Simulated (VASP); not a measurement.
```
Os
1.0
    1.37066    -2.37405     0.00000
    1.37066     2.37405     0.00000
    0.00000     0.00000     4.31688
Os
2
Cartesian
  1.37066   0.79135   1.07922
  1.37066  -0.79135   3.23766
```

Level of theory: r2SCAN meta-GGA, VASP's PBE PAW potentials (set 64) (plane waves; VASP). Settings: 480 eV cut-off, 18×18×10 Γ-centred mesh, first-order Methfessel-Paxton smearing of 0.10 eV, potentials Os.

Unless said otherwise, spin-orbit coupling is left out, though it shifts the bands of the heavy elements here.

Each row applies one change to this cell, which was relaxed at other settings and keeps the small stress of the first row; at a fixed cut-off the stress holds a Pulay part, so it need not integrate to ΔE exactly. Stress is in GPa, positive when the cell is compressed.

| change | ΔE (meV/atom) | σxx | σyy | σzz | largest shear component, with its sign (GPa) | largest force (eV/Å) |
|---|---|---|---|---|---|---|
| none | 0.0 | -0.66 | -0.66 | 1.38 | 0.00 | 0.000 |
| isotropic strain of +0.5 % | 4.1 | -6.77 | -6.77 | -5.29 | 0.00 | 0.000 |
| isotropic strain of -0.5 % | 4.5 | 5.95 | 5.95 | 8.59 | 0.00 | 0.000 |
| isotropic strain of +1.0 % | 16.3 | -12.41 | -12.41 | -11.44 | 0.00 | 0.000 |
| isotropic strain of -1.0 % | (withheld) | (withheld) | (withheld) | (withheld) | (withheld) | (withheld) |
| isotropic strain of +1.5 % | (withheld) | (withheld) | (withheld) | (withheld) | (withheld) | (withheld) |
| isotropic strain of -1.5 % | 41.4 | 20.78 | 20.78 | 24.75 | 0.00 | 0.000 |
| isotropic strain of +2.0 % | 63.3 | -22.39 | -22.39 | -22.37 | 0.00 | 0.000 |
| isotropic strain of -2.0 % | 74.8 | 29.09 | 29.09 | 33.78 | 0.00 | 0.000 |
| isotropic strain of +2.5 % | 97.1 | -26.79 | -26.79 | -27.19 | 0.00 | 0.000 |
| isotropic strain of -2.5 % | 119.1 | 38.03 | 38.03 | 43.50 | 0.00 | 0.000 |
| isotropic strain of +3.0 % | 137.4 | -30.83 | -30.83 | -31.62 | 0.00 | 0.000 |
| isotropic strain of -3.0 % | 174.8 | 47.66 | 47.66 | 53.95 | 0.00 | 0.000 |

What belongs in the gaps?

- isotropic strain of -1.0 %, ΔE (meV/atom): 18.1
- isotropic strain of -1.0 %, σxx: 13.08
- isotropic strain of -1.0 %, σyy: 13.08
- isotropic strain of -1.0 %, σzz: 16.36
- isotropic strain of -1.0 %, largest shear component, with its sign (GPa): 0.00
- isotropic strain of -1.0 %, largest force (eV/Å): 0.000
- isotropic strain of +1.5 %, ΔE (meV/atom): 36.2
- isotropic strain of +1.5 %, σxx: -17.61
- isotropic strain of +1.5 %, σyy: -17.61
- isotropic strain of +1.5 %, σzz: -17.13
- isotropic strain of +1.5 %, largest shear component, with its sign (GPa): 0.00
- isotropic strain of +1.5 %, largest force (eV/Å): 0.000

Failed runs are left out, and for metals the shear rows, which the mesh's noise covers.

The compound is Os in the hcp structure.
